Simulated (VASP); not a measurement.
These are PBEsol GGA, VASP's PBE PAW potentials (set 64) (plane waves; VASP) values and carry that method's errors.

The input files of a VASP run:

File KPOINTS:
```
K-points
0
G
4 4 4
0 0 0
```

POSCAR:
```
PbTiO3
7.940
  0.5000000000   0.0000000000   0.0000000000
  0.0000000000   0.5000000000   0.0000000000
  0.0000000000   0.0000000000   0.5000000000
Ti Pb O
1 1 3
Cartesian
  0.2500000000   0.2500000000   0.2500000000
  0.0000000000   0.0000000000   0.0000000000
  0.2500000000   0.0000000000   0.2500000000
  0.0000000000   0.2500000000   0.2500000000
  0.2500000000   0.2500000000   0.0000000000
```

INCAR:
```
# general
SYSTEM =PbTiO3
PREC   =Accurate
ENCUT  =400
LREAL  =.False.
LASPH  =.True.

# electronic loop
EDIFF  =1E-6
NELM   =100
ALGO   =Normal
LMAXMIX=4

# smearing
ISMEAR =-1
SIGMA  =0.01

# functional
GGA    =PS

# ions
ISIF   =2

# output
LWAVE  =.False.
LCHARG =.False.
```

POTCAR, in this order: Ti_sv Pb_d O (PBE.64 set). Program: vasp_std.

Output

**OUTCAR**
```
 ion  position               nearest neighbor table
   1  0.500  0.500  0.500-   3 1.99   4 1.99   5 1.99   5 1.99   3 1.99   4 1.99   2 3.44   2 3.44
                             2 3.44   2 3.44   2 3.44   2 3.44   2 3.44   2 3.44
   2  0.000  0.000  0.000-   3 2.81   4 2.81   5 2.81   3 2.81   4 2.81   4 2.81   5 2.81   4 2.81
                             3 2.81   5 2.81   3 2.81   5 2.81   1 3.44   1 3.44   1 3.44   1 3.44
   3  0.500  0.000  0.500-   1 1.99   1 1.99   2 2.81   2 2.81   2 2.81   2 2.81
   4  0.000  0.500  0.500-   1 1.99   1 1.99   2 2.81   2 2.81   2 2.81   2 2.81
   5  0.500  0.500  0.000-   1 1.99   1 1.99   2 2.81   2 2.81   2 2.81   2 2.81
  LATTYP: Found a simple cubic cell.
 ALAT       =     3.9700000000
 Subroutine PRICEL returns:
 Original cell was already a primitive cell.
 Subroutine GETGRP returns: Found 48 space group operations
The static configuration has the point symmetry O_h .
The dynamic configuration has the point symmetry O_h .
 Subroutine INISYM returns: Found 48 space group operations
 Subroutine IBZKPT returns following result:
 Found     10 irreducible k-points:

 Following reciprocal coordinates:
            Coordinates               Weight
  0.000000  0.000000  0.000000      1.000000
  0.250000  0.000000  0.000000      6.000000
  0.500000  0.000000  0.000000      3.000000
  0.250000  0.250000  0.000000     12.000000
...
```

OSZICAR:
```
       N       E                     dE             d eps       ncg     rms          rms(c)
DAV:   1     0.516750087058E+03    0.51675E+03   -0.19694E+04   528   0.175E+03
DAV:   2     0.298100508971E+02   -0.48694E+03   -0.47760E+03   552   0.512E+02
DAV:   3    -0.459151638674E+02   -0.75725E+02   -0.74464E+02   830   0.195E+02
DAV:   4    -0.495470525422E+02   -0.36319E+01   -0.36258E+01   728   0.390E+01
DAV:   5    -0.496961521917E+02   -0.14910E+00   -0.14904E+00   764   0.672E+00    0.230E+01
DAV:   6    -0.399888931155E+02    0.97073E+01   -0.67830E+01   774   0.704E+01    0.929E+00
DAV:   7    -0.399184793468E+02    0.70414E-01   -0.15478E+01   658   0.256E+01    0.639E+00
DAV:   8    -0.397355365286E+02    0.18294E+00   -0.92891E-01   600   0.884E+00    0.290E+00
DAV:   9    -0.397255660275E+02    0.99705E-02   -0.28193E-01   706   0.445E+00    0.100E+00
DAV:  10    -0.397164185469E+02    0.91475E-02   -0.12018E-01   658   0.329E+00    0.310E-01
DAV:  11    -0.397155714180E+02    0.84713E-03   -0.15150E-02   744   0.888E-01    0.987E-02
DAV:  12    -0.397155586574E+02    0.12761E-04   -0.25238E-03   762   0.496E-01    0.903E-02
DAV:  13    -0.397154434259E+02    0.11523E-03   -0.92231E-04   624   0.271E-01    0.701E-03
DAV:  14    -0.397154439699E+02   -0.54396E-06   -0.41434E-05   716   0.709E-02    0.923E-03
DAV:  15    -0.397154437289E+02    0.24092E-06   -0.48685E-06   646   0.239E-02
   1 F= -.39715444E+02 E0= -.39715444E+02  d E =-.117417E-14
```

**OUTCAR**
```
------------------------ aborting loop because EDIFF is reached ----------------------------------------
  FORCE on cell =-STRESS in cart. coord.  units (eV):
  Direction    XX          YY          ZZ          XY          YZ          ZX
  --------------------------------------------------------------------------------------
  Total       -4.4809880     -4.4809880     -4.4809880      0.0000000     -0.0000000      0.0000000
  in kB     -114.7394710   -114.7394710   -114.7394710      0.0000000     -0.0000000      0.0000000
  external PRESSURE =    -114.7394710 kB  Pullay stress =       0.0000000 kB
  volume of cell :       62.57
      direct lattice vectors                 reciprocal lattice vectors
     3.970000000  0.000000000  0.000000000     0.251889169  0.000000000  0.000000000
     0.000000000  3.970000000  0.000000000     0.000000000  0.251889169  0.000000000
     0.000000000  0.000000000  3.970000000     0.000000000  0.000000000  0.251889169
 POSITION                                       TOTAL-FORCE (eV/Angst)
 -----------------------------------------------------------------------------------
      1.98500      1.98500      1.98500         0.000000      0.000000      0.000000
      0.00000      0.00000      0.00000         0.000000      0.000000      0.000000
      1.98500      0.00000      1.98500         0.000000      0.000000      0.000000
      0.00000      1.98500      1.98500         0.000000      0.000000      0.000000
      1.98500      1.98500      0.00000         0.000000      0.000000      0.000000
 -----------------------------------------------------------------------------------
    total drift:                                0.000000      0.000000      0.000000
  FREE ENERGIE OF THE ION-ELECTRON SYSTEM (eV)
  ---------------------------------------------------
  free  energy   TOTEN  =       -39.7154437289 eV

  energy  without entropy=      -39.7154437289  energy(sigma->0) =      -39.71544373
```
(Selected blocks of OUTCAR.)

At this cut-off the stress carries a Pulay error, which pulls relaxed volumes low.

The structure is a typed PbTiO3 crystal (Pm-3m). The cell was not relaxed at this level.
